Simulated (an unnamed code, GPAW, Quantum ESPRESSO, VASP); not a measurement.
**BaP4Pd2 (I4/mmm, 7 atoms in the cell) computed with different codes at matched settings**

Self-consistent single point, at a second geometry (lattice scaled by 0.98). First geometry:

```yaml
crystal:
  lattice:
    - [-3.42191, 3.42191, 2.98690]
    - [3.42191, -3.42191, 2.98690]
    - [3.42191, 3.42191, -2.98690]
  atoms:
    - { symbol: Ba, position: [0.00000, 0.00000, 0.00000] }
    - { symbol: P, position: [0.27381, 0.50000, 0.77381] }
    - { symbol: P, position: [0.72619, 0.50000, 0.22619] }
    - { symbol: P, position: [0.50000, 0.72619, 0.22619] }
    - { symbol: P, position: [0.50000, 0.27381, 0.77381] }
    - { symbol: Pd, position: [0.75000, 0.25000, 0.50000] }
    - { symbol: Pd, position: [0.25000, 0.75000, 0.50000] }
```

Shared settings, as the unnamed code writes them: kpoints.mp_grid.grid = 6 6 6; scf.occupations.method = fermi_dirac; scf.occupations.width = 0.136 eV. Potentials and cutoffs stand in the table.

| code | model | ΔF from the first geometry (meV/atom) | pressure (GPa) | largest force (eV/Å) | cutoff |
|---|---|---|---|---|---|
| Quantum ESPRESSO | LDA (PZ), GBRV 1.5 ultrasoft (LDA) pseudopotentials | -11.1 | 1.72 | 0.557 | 40 Ry |
| GPAW | LDA (Perdew-Wang 92), GPAW PAW datasets LDA (gpaw-data 1.0.1) | -9.4 | 1.98 | 0.638 | 550 eV |
| VASP | LDA (PZ), VASP's LDA PAW potentials (set 64) | -10.0 | 1.58 | 0.543 | 300 eV |
| unnamed code | LDA (PW92), default PAW files made with PBE | -14.1 | 1.27 | 0.586 | default |

On the unnamed code's run: spin polarisation is off.

The spread over the programs that give each value: ΔF from the first geometry within 4.7 meV/atom; pressure within 0.71 GPa; largest force within 0.095 eV/Å.

The unnamed code's pressure is given at a fixed set of plane waves, as the other plane-wave codes print theirs; with its correction for the finite basis it is 1.31 GPa. The same LDA comes in different parametrisations, which differ slightly.

VASP's run is marked for a possible Pulay error in its stress at this cutoff; no cutoff test was made.

The starting cell comes from a database of computed structures (which also holds hypothetical and non-ambient phases and stackings), without a prior relaxation at this level. For this run, on top of that: lattice scaled by 0.98.

Left out of this page: CP2K and SIESTA (not drawn, or without a comparable value).

Keys are those of the unnamed code.
